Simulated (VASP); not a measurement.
Computed with PBE GGA, VASP's PBE PAW potentials (set 64) (plane waves; VASP).

VASP input:

### INCAR
```
ALGO=Fast
EDIFF=1E-6
ENCUT=400
GGA=PE
ISMEAR=0
LASPH=.TRUE.
LCHARG=.FALSE.
LMAXMIX=4
LORBIT=11
LREAL=Auto
LVHAR=.TRUE.
LWAVE=.FALSE.
NELM=100
NELMIN=4
PREC=Normal
SIGMA=0.05
SYMPREC=1E-4
SYSTEM=Pb18I36
```

KPOINTS:
```
Automatic
0
G
 1 1 1
0 0 0
```

File POSCAR:
```
Pb18I36
1
   14.0180154264     0.0000000000     0.0000000000
   -7.0090077132    12.1399582443     0.0000000000
    0.0000000000     0.0000000000    15.4797220084
Pb I
18 36
Direct
  0.2222220000   0.1111110000   0.4999235311
  0.1111110000   0.2222220000   0.9999235311
  0.2222220000   0.4444440000   0.4999235311
  0.1111110000   0.5555560000   0.9999235311
  0.2222220000   0.7777780000   0.4999235311
  0.1111110000   0.8888890000   0.9999235311
  0.5555560000   0.1111110000   0.4999235311
  0.4444440000   0.2222220000   0.9999235311
  0.5555560000   0.4444440000   0.4999235311
  0.4444440000   0.5555560000   0.9999235311
  0.5555560000   0.7777780000   0.4999235311
  0.4444440000   0.8888890000   0.9999235311
  0.8888890000   0.1111110000   0.4999235311
  0.7777780000   0.2222220000   0.9999235311
  0.8888890000   0.4444440000   0.4999235311
  0.7777780000   0.5555560000   0.9999235311
  0.8888890000   0.7777780000   0.4999235311
  0.7777780000   0.8888890000   0.9999235311
  0.2222220000   0.1111110000   0.8807693293
  0.1111110000   0.2222220000   0.3807693293
  0.0000000000   0.0000000000   0.1193071396
  0.0000000000   0.0000000000   0.6193071396
  0.2222220000   0.4444440000   0.8807693293
  0.1111110000   0.5555560000   0.3807693293
  0.0000000000   0.3333330000   0.1193071396
  0.0000000000   0.3333330000   0.6193071396
  0.2222220000   0.7777780000   0.8807693293
  0.1111110000   0.8888890000   0.3807693293
  0.0000000000   0.6666670000   0.1193071396
  0.0000000000   0.6666670000   0.6193071396
  0.5555560000   0.1111110000   0.8807693293
  0.4444440000   0.2222220000   0.3807693293
  0.3333330000   0.0000000000   0.1193071396
  0.3333330000   0.0000000000   0.6193071396
  0.5555560000   0.4444440000   0.8807693293
  0.4444440000   0.5555560000   0.3807693293
  0.3333330000   0.3333330000   0.1193071396
  0.3333330000   0.3333330000   0.6193071396
  0.5555560000   0.7777780000   0.8807693293
  0.4444440000   0.8888890000   0.3807693293
  0.3333330000   0.6666670000   0.1193071396
  0.3333330000   0.6666670000   0.6193071396
  0.8888890000   0.1111110000   0.8807693293
  0.7777780000   0.2222220000   0.3807693293
  0.6666670000   0.0000000000   0.1193071396
  0.6666670000   0.0000000000   0.6193071396
  0.8888890000   0.4444440000   0.8807693293
  0.7777780000   0.5555560000   0.3807693293
  0.6666670000   0.3333330000   0.1193071396
  0.6666670000   0.3333330000   0.6193071396
  0.8888890000   0.7777780000   0.8807693293
  0.7777780000   0.8888890000   0.3807693293
  0.6666670000   0.6666670000   0.1193071396
  0.6666670000   0.6666670000   0.6193071396
```

POTCAR, in this order: Pb I (PBE.64 set). Program: vasp_gam. Read from the step before: WAVECAR.

Output

OUTCAR:
```
 ion  position               nearest neighbor table
   1  0.222  0.111  0.500-  32 3.27  20 3.27  28 3.27  22 3.27  34 3.27  38 3.27
   2  0.111  0.222  1.000-  19 3.27  43 3.27  23 3.27  37 3.27  25 3.27  21 3.27
   3  0.222  0.444  0.500-  36 3.27  20 3.27  24 3.27  38 3.27  26 3.27  42 3.27
   4  0.111  0.556  1.000-  47 3.27  27 3.27  23 3.27  29 3.27  41 3.27  25 3.27
   5  0.222  0.778  0.500-  40 3.27  28 3.27  24 3.27  30 3.27  42 3.27  34 3.27
   6  0.111  0.889  1.000-  27 3.27  51 3.27  19 3.27  33 3.27  21 3.27  29 3.27
   7  0.556  0.111  0.500-  44 3.27  40 3.27  32 3.27  46 3.27  50 3.27  34 3.27
   8  0.444  0.222  1.000-  19 3.27  35 3.27  31 3.27  37 3.27  33 3.27  49 3.27
   9  0.556  0.444  0.500-  48 3.27  32 3.27  36 3.27  50 3.27  38 3.27  54 3.27
  10  0.444  0.556  1.000-  23 3.27  39 3.27  35 3.27  41 3.27  53 3.27  37 3.27
  11  0.556  0.778  0.500-  52 3.27  36 3.27  40 3.27  54 3.27  46 3.27  42 3.27
  12  0.444  0.889  1.000-  27 3.27  31 3.27  39 3.27  33 3.27  41 3.27  45 3.27
  13  0.889  0.111  0.500-  20 3.27  44 3.27  52 3.27  46 3.27  22 3.27  26 3.27
  14  0.778  0.222  1.000-  31 3.27  43 3.27  47 3.27  25 3.27  49 3.27  45 3.27
  15  0.889  0.444  0.500-  24 3.27  44 3.27  48 3.27  26 3.27  50 3.27  30 3.27
  16  0.778  0.556  1.000-  35 3.27  51 3.27  47 3.27  53 3.27  29 3.27  49 3.27
  17  0.889  0.778  0.500-  28 3.27  52 3.27  48 3.27  30 3.27  54 3.27  22 3.27
  18  0.778  0.889  1.000-  39 3.27  51 3.27  43 3.27  45 3.27  21 3.27  53 3.27
  19  0.222  0.111  0.881-   8 3.27   2 3.27   6 3.27
  20  0.111  0.222  0.381-   1 3.27  13 3.27   3 3.27
  21  0.000  0.000  0.119-   6 3.27  18 3.27   2 3.27
  22  0.000  0.000  0.619-   1 3.27  13 3.27  17 3.27
  23  0.222  0.444  0.881-  10 3.27   2 3.27   4 3.27
  24  0.111  0.556  0.381-  15 3.27   5 3.27   3 3.27
  25  0.000  0.333  0.119-   2 3.27  14 3.27   4 3.27
  26  0.000  0.333  0.619-  15 3.27   3 3.27  13 3.27
  27  0.222  0.778  0.881-  12 3.27   6 3.27   4 3.27
  28  0.111  0.889  0.381-   5 3.27  17 3.27   1 3.27
  29  0.000  0.667  0.119-   4 3.27  16 3.27   6 3.27
  30  0.000  0.667  0.619-   5 3.27  17 3.27  15 3.27
  31  0.556  0.111  0.881-  14 3.27  12 3.27   8 3.27
  32  0.444  0.222  0.381-   1 3.27   9 3.27   7 3.27
  33  0.333  0.000  0.119-  12 3.27   6 3.27   8 3.27
  34  0.333  0.000  0.619-   1 3.27   5 3.27   7 3.27
  35  0.556  0.444  0.881-  16 3.27   8 3.27  10 3.27
  36  0.444  0.556  0.381-   3 3.27  11 3.27   9 3.27
  37  0.333  0.333  0.119-   8 3.27   2 3.27  10 3.27
  38  0.333  0.333  0.619-   3 3.27   1 3.27   9 3.27
  39  0.556  0.778  0.881-  18 3.27  10 3.27  12 3.27
  40  0.444  0.889  0.381-   5 3.27   7 3.27  11 3.27
  41  0.333  0.667  0.119-  10 3.27   4 3.27  12 3.27
  42  0.333  0.667  0.619-   5 3.27  11 3.27   3 3.27
  43  0.889  0.111  0.881-   2 3.27  14 3.27  18 3.27
  44  0.778  0.222  0.381-   7 3.27  13 3.27  15 3.27
  45  0.667  0.000  0.119-  18 3.27  14 3.27  12 3.27
  46  0.667  0.000  0.619-   7 3.27  13 3.27  11 3.27
  47  0.889  0.444  0.881-   4 3.27  14 3.27  16 3.27
  48  0.778  0.556  0.381-   9 3.27  17 3.27  15 3.27
  49  0.667  0.333  0.119-  14 3.27   8 3.27  16 3.27
  50  0.667  0.333  0.619-   9 3.27  15 3.27   7 3.27
  51  0.889  0.778  0.881-   6 3.27  18 3.27  16 3.27
  52  0.778  0.889  0.381-  11 3.27  17 3.27  13 3.27
  53  0.667  0.667  0.119-  16 3.27  18 3.27  10 3.27
  54  0.667  0.667  0.619-  11 3.27  17 3.27   9 3.27
  LATTYP: Found a hexagonal cell.
 ALAT       =    14.0180154264
 C/A-ratio  =     1.1042734323
 Subroutine PRICEL returns following result:
  LATTYP: Found a hexagonal cell.
 ALAT       =     4.6726671361
 C/A-ratio  =     3.3128236096
 Subroutine GETGRP returns: Found 12 space group operations
The static configuration has the point symmetry C_3v.
 The point group associated with its full space group is C_6v.
The dynamic configuration has the point symmetry C_3v.
 Subroutine INISYM returns: Found 12 space group operations
 Subroutine IBZKPT returns following result:
 Found      1 irreducible k-points:

 Following reciprocal coordinates:
            Coordinates               Weight
  0.000000  0.000000  0.000000      1.000000
   k-points           NKPTS =      1   k-points in BZ     NKDIM =      1   number of bands    NBANDS=    194
   number of dos      NEDOS =    301   number of ions     NIONS =     54
...
```

OSZICAR:
```
       N       E                     dE             d eps       ncg     rms          rms(c)
DAV:   1    -0.155437761239E+03   -0.15544E+03   -0.14058E-05   462   0.458E-03    0.426E-03
RMM:   2    -0.155437761062E+03    0.17690E-06   -0.17014E-06   241   0.195E-03    0.349E-03
RMM:   3    -0.155437761027E+03    0.34923E-07   -0.75258E-07   272   0.119E-03    0.200E-03
RMM:   4    -0.155437760866E+03    0.16139E-06   -0.17015E-07   201   0.672E-04
   1 F= -.15543776E+03 E0= -.15543776E+03  d E =-.278095E-13
```

### OUTCAR
```
------------------------ aborting loop because EDIFF is reached ----------------------------------------
  FORCE on cell =-STRESS in cart. coord.  units (eV):
  Direction    XX          YY          ZZ          XY          YZ          ZX
  --------------------------------------------------------------------------------------
  Total       -0.0593091     -0.0593091      0.7568741      0.0000000      0.0000000      0.0000000
  in kB       -0.0360716     -0.0360716      0.4603279      0.0000000      0.0000000      0.0000000
  external PRESSURE =       0.1293949 kB  Pullay stress =       0.0000000 kB
  volume of cell :     2634.31
      direct lattice vectors                 reciprocal lattice vectors
    14.018015426  0.000000000  0.000000000     0.071336774  0.041186303  0.000000000
    -7.009007713 12.139958244  0.000000000     0.000000000  0.082372606  0.000000000
     0.000000000  0.000000000 15.479722008     0.000000000  0.000000000  0.064600643
  FREE ENERGIE OF THE ION-ELECTRON SYSTEM (eV)
  ---------------------------------------------------
  free  energy   TOTEN  =      -155.4377608661 eV

  energy  without entropy=     -155.4377608661  energy(sigma->0) =     -155.43776087

 total charge

# of ion       s       p       d       tot
------------------------------------------
    1        1.816   0.859   0.098   2.773
    2        1.816   0.859   0.098   2.773
    3        1.816   0.859   0.098   2.773
    4        1.816   0.859   0.098   2.773
    5        1.816   0.859   0.098   2.773
    6        1.816   0.859   0.098   2.773
    7        1.816   0.859   0.098   2.773
    8        1.816   0.859   0.098   2.773
    9        1.816   0.859   0.098   2.773
   10        1.816   0.859   0.098   2.773
   11        1.816   0.859   0.098   2.773
   12        1.816   0.859   0.098   2.773
   13        1.816   0.859   0.098   2.773
   14        1.816   0.859   0.098   2.773
   15        1.816   0.859   0.098   2.773
   16        1.816   0.859   0.098   2.773
   17        1.816   0.859   0.098   2.773
   18        1.816   0.859   0.098   2.773
   19        1.511   2.768   0.009   4.289
   20        1.511   2.768   0.009   4.289
   21        1.511   2.768   0.009   4.288
   22        1.511   2.768   0.009   4.288
   23        1.511   2.768   0.009   4.289
   24        1.511   2.768   0.009   4.289
   25        1.511   2.768   0.009   4.288
   26        1.511   2.768   0.009   4.288
   27        1.511   2.768   0.009   4.289
   28        1.511   2.768   0.009   4.289
   29        1.511   2.768   0.009   4.288
   30        1.511   2.768   0.009   4.288
   31        1.511   2.768   0.009   4.289
   32        1.511   2.768   0.009   4.289
   33        1.511   2.768   0.009   4.288
   34        1.511   2.768   0.009   4.288
   35        1.511   2.768   0.009   4.289
   36        1.511   2.768   0.009   4.289
   37        1.511   2.768   0.009   4.288
   38        1.511   2.768   0.009   4.288
   39        1.511   2.768   0.009   4.289
   40        1.511   2.768   0.009   4.289
   41        1.511   2.768   0.009   4.288
   42        1.511   2.768   0.009   4.288
   43        1.511   2.768   0.009   4.289
   44        1.511   2.768   0.009   4.289
   45        1.511   2.768   0.009   4.288
   46        1.511   2.768   0.009   4.288
   47        1.511   2.768   0.009   4.289
   48        1.511   2.768   0.009   4.289
   49        1.511   2.768   0.009   4.288
   50        1.511   2.768   0.009   4.288
   51        1.511   2.768   0.009   4.289
   52        1.511   2.768   0.009   4.289
   53        1.511   2.768   0.009   4.288
   54        1.511   2.768   0.009   4.288
--------------------------------------------------
tot         87.093 115.118   2.085 204.297
```
(Selected blocks of OUTCAR.)

The supercell is sampled at Γ alone, which is coarse: total energies, pressure and levels can be off, energies of defects by several tenths of an eV.

The cell is a supercell, built from a database entry that may be metastable or hypothetical.
